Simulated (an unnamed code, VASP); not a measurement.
One calculation of LiAlO, two programs

```
CELL_PARAMETERS angstrom
3.42587 0.00000 0.00000
-1.71294 2.96689 0.00000
0.00000 0.00000 3.29648
ATOMIC_POSITIONS crystal
Li 0.00000 0.00000 0.00000
Al 0.66667 0.33333 0.50000
O 0.33333 0.66667 0.50000
```

Change from the starting cell: species swapped into the SmPPt type (P-6m2, No. 187).

Alike in both runs: task relaxation of cell and atoms; functional PBE; k mesh 6 × 6 × 6; occupations gaussian, width 0.1 eV; no spin polarisation.

|  | VASP | unnamed code |
| --- | --- | --- |
| version | VASP 6.6.1 | unnamed code |
| potentials or method | VASP PAW PBE potentials, release 64 (Li_sv, Al, O) | scalar-relativistic, plane waves, PAW |
| plane-wave cutoff (eV) | 600 | 420 |
| valence electrons in the cell | 12 | 12 |

The unnamed code gave:

| Property | Result |
| --- | --- |
| gap on the k mesh at the Fermi level, each at its own relaxed structure (eV) | none |
| relaxed volume (Å³/atom) | 14.43 |
| relaxed cell length with the largest relative difference (Å) | 4.752 |
| energy change over the relaxation (meV/atom) | -103 |

Which values does VASP return?

gap on the k mesh at the Fermi level, each at its own relaxed structure (eV): none; relaxed volume (Å³/atom): 13.14; relaxed cell length with the largest relative difference (Å): 4.161; energy change over the relaxation (meV/atom): -76.

A gap of «none» marks a metal or a gap that the smearing closes. One of these differences is far larger than is usual between the two programs; its cause wasn't traced.

Caveats: the cutoff is under 1.25 times the usual one of these potentials, so pressure, stress and relaxed cells hold a basis-set (Pulay) error (VASP); the volume moved by over 15 % (VASP).

Run times:

- unnamed code: 19 s of wall time on 1 thread of an Arm Neoverse V2, started by `dft run input.yaml --threads 1 --pin off --max-ram 2560MiB --backend cpu --events-out ev --progress --plain --runs-dir out`.

Each run was timed once on a shared host, so it is rough. The unnamed code's time covers its whole relaxation, of 17 steps. The unnamed code was a development build.
